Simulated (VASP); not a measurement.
The system is InGaO2.

```
In Ga O
1.0
     3.91435    0.00000    0.00000
     0.00000    3.91435    0.00000
     0.00000    0.00000    3.85917
In Ga O
1 1 2
Direct
  0.50000 0.50000 0.00000
  0.00000 0.00000 0.00000
  0.00000 0.50000 0.50000
  0.50000 0.00000 0.50000
```

The cell was built by a generator and needn't be a form met in nature.

```yaml
Program: VASP 6.6.1
Task: relaxation of cell and atoms
Functional: PBE
Potentials_or_basis: VASP PAW PBE potentials, release 64 (In_d, Ga_d, O)
Cutoff: 520 eV
k_mesh: 4 × 4 × 4
Occupations: gaussian, width 0.15 eV
Spin: no spin polarisation
```

At the start: pressure -7.4 GPa; volume 14.78 Å³/atom.

Task: How do energy, volume and symmetry change on relaxing?

Result: Over 9 steps the energy falls by 520.7 meV/atom and the volume is 12.94 Å³/atom (-12.5 %); space group P4/mmm (No. 123, to 0.05 Å).

Step by step:
```
step  energy change (eV)  largest force (eV/Å)  pressure (GPa)  volume (Å³)
   1              0.0000                0.0000           -7.43        59.13
   2             -1.7791                0.0000           -1.93        52.81
   3             -1.9566                0.0000            0.47        51.30
   4             -1.9899                0.0000            9.17        48.16
   5             -2.0409                0.0000            4.27        49.61
   6             -2.0410                0.0000            5.12        49.36
   7             -2.0794                0.0000           -1.68        52.21
   8             -2.0831                0.0000            0.99        51.51
   9             -2.0826                0.0000           -0.30        51.77
```

Final structure:
```
In Ga O
1.0
     4.16982    0.00000    0.00000
     0.00000    4.16982    0.00000
     0.00000    0.00000    2.97730
In Ga O
1 1 2
Cartesian
  2.0849 2.0849 2.9773
  0.0000 4.1698 0.0000
  0.0000 2.0849 1.4887
  2.0849 4.1698 1.4887
```

Caveat: the k mesh is coarse (spacing up to 0.41 Å⁻¹), so the values aren't converged; the relaxation stopped at a loose force limit of 0.08 eV/Å, so its end isn't a converged minimum.

Cost: the PBE cell relaxation behind this (4 atoms in its input) took 58 s of wall time on one MPI rank of Intel Xeon Platinum 8488C (Sapphire Rapids). Command: `mpirun -np 1 vasp_std > vasp.out`. The host was shared, so the time is rough.
